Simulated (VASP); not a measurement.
Method: PBEsol GGA, VASP's PBE PAW potentials (set 64) (plane waves; VASP).

The input files of a VASP run:

File POSCAR:
```
BaF2
1
    0.0000000000     2.9656034081     2.9656034081
    2.9656034081     0.0000000000     2.9656034081
    2.9656034081     2.9656034081     0.0000000000
Ba F
1 2
Direct
  0.0000000000   0.0000000000   0.0000000000
  0.2500000000   0.2500000000   0.2500000000
  0.7500000000   0.7500000000   0.7500000000
```

### INCAR
```
! general
SYSTEM   =  BaF2
PREC     =  Accurate
ENCUT    =  620
LREAL    =  .FALSE.
LASPH    =  .TRUE.

! electronic loop
EDIFF    =  1E-6
NELM     =  100
ALGO     =  Normal
LMAXMIX  =  4

! smearing
ISMEAR   =  0
SIGMA    =  0.05

! functional
GGA      =  PS

! ions
IBRION   =  2
NSW      =  40
ISIF     =  3
EDIFFG   =  -0.02
PSTRESS  =  200

! output
LWAVE    =  .FALSE.
LCHARG   =  .FALSE.
```

KPOINTS:
```
Automatic mesh
0
Gamma
7 7 7
0 0 0
```

POTCAR, in this order: Ba_sv F (PBE.64 set). Program: vasp_std.

Energy and stress use the plane-wave basis of the starting cell.

Estimate the energy per atom (σ→0), volume per atom.

The energy per atom (σ→0) is -5.697 eV/atom. The volume per atom is 16.09 Å³/atom.

File OSZICAR:
```
...
DAV:   3    -0.171119364647E+02    0.94705E-01   -0.18595E-01   696   0.426E+00    0.998E-01
DAV:   4    -0.170898742492E+02    0.22062E-01   -0.15126E-01   976   0.277E+00    0.296E-01
DAV:   5    -0.170902927571E+02   -0.41851E-03   -0.40863E-03   696   0.624E-01    0.178E-01
DAV:   6    -0.170914259900E+02   -0.11332E-02   -0.20299E-03   688   0.454E-01    0.981E-02
DAV:   7    -0.170914049349E+02    0.21055E-04   -0.35743E-04   688   0.174E-01    0.289E-02
DAV:   8    -0.170914147476E+02   -0.98128E-05   -0.36198E-05   696   0.551E-02    0.646E-03
DAV:   9    -0.170914144836E+02    0.26406E-06   -0.20404E-06   760   0.105E-02
   3 F= -.11065476E+02 E0= -.11065476E+02  d E =-.131370E+00
```

The compound is BaF2 in the fluorite structure. This run relaxes it under an external pressure of 20 GPa, where the fluorite structure is hypothetical: real BaF2 turns into denser phases, first the cotunnite type, at lower pressure. Symmetry was kept, so distortions that lower it aren't found.
